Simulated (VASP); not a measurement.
Consider the following.

```yaml
crystal:
  lattice:
    - [4.49176, 0.00000, 0.00000]
    - [0.00000, 4.49176, 0.00000]
    - [0.00000, 0.00000, 4.49176]
  atoms:
    - { symbol: Zr, position: [0.00000, 0.00000, 0.00000] }
    - { symbol: C, position: [0.50000, 0.50000, 0.50000] }
    - { symbol: C, position: [0.00000, 0.00000, 0.50000] }
    - { symbol: C, position: [0.00000, 0.50000, 0.00000] }
    - { symbol: C, position: [0.50000, 0.00000, 0.00000] }
    - { symbol: Ta, position: [0.50000, 0.50000, 0.00000] }
    - { symbol: Ta, position: [0.50000, 0.00000, 0.50000] }
    - { symbol: Ta, position: [0.00000, 0.50000, 0.50000] }
```

The numbers are results of PBEsol GGA, VASP's PBE PAW potentials (set 64) (plane waves; VASP 6.6.1), not measurements. Settings: 520 eV cut-off, 8×8×8 Γ-centred mesh, tetrahedra with Blöchl corrections, potentials Zr_sv C Ta_pv.

Unless said otherwise, spin-orbit coupling is left out, though it shifts the bands of the heavy elements here.

Question: Tabulate the total density of states (states/eV per cell) against energy (eV; zero at the valence-band maximum or, without a gap, the Fermi level).

Answer: 
| E (eV) | DOS (states/eV) |
|---|---|
| -9.96 | 0.46 |
| -9.76 | 0.08 |
| -9.46 | 0.00 |
| -9.26 | 0.00 |
| -9.06 | 0.00 |
| -8.86 | 0.00 |
| -8.56 | 0.00 |
| -8.37 | 0.00 |
| -8.17 | 0.08 |
| -7.97 | 0.36 |
| -7.67 | 0.62 |
| -7.47 | 0.86 |
| -7.27 | 1.14 |
| -6.97 | 1.96 |
| -6.77 | 2.45 |
| -6.57 | 2.54 |
| -6.37 | 2.78 |
| -6.07 | 2.99 |
| -5.87 | 3.31 |
| -5.67 | 3.29 |
| -5.47 | 2.81 |
| -5.17 | 2.43 |
| -4.97 | 4.80 |
| -4.78 | 9.09 |
| -4.48 | 11.1 |
| -4.28 | 13.0 |
| -4.08 | 8.87 |
| -3.88 | 6.93 |
| -3.58 | 5.32 |
| -3.38 | 4.04 |
| -3.18 | 3.13 |
| -2.98 | 2.75 |
| -2.68 | 2.37 |
| -2.48 | 2.10 |
| -2.28 | 1.86 |
| -2.08 | 1.26 |
| -1.78 | 0.73 |
| -1.58 | 0.79 |
| -1.39 | 1.40 |
| -1.08 | 1.61 |
| -0.89 | 1.81 |
| -0.69 | 1.97 |
| -0.49 | 2.44 |
| -0.19 | 2.29 |
| 0.01 | 2.16 |
| 0.21 | 2.35 |
| 0.41 | 2.50 |
| 0.71 | 3.13 |
| 0.91 | 3.22 |
| 1.11 | 3.17 |

The table stops here because the run held only 36 bands, so that higher up states would be missing.
Within 2 eV below the Fermi level the largest weight inside VASP's projection spheres is Ta d, then C p.

The structure was generated: Ta3ZrC4 was put into an ordered model structure (Pm-3m), which need not be its known phase. It was relaxed first. The electron count is odd and the run is not spin-polarised, which forces a metal.
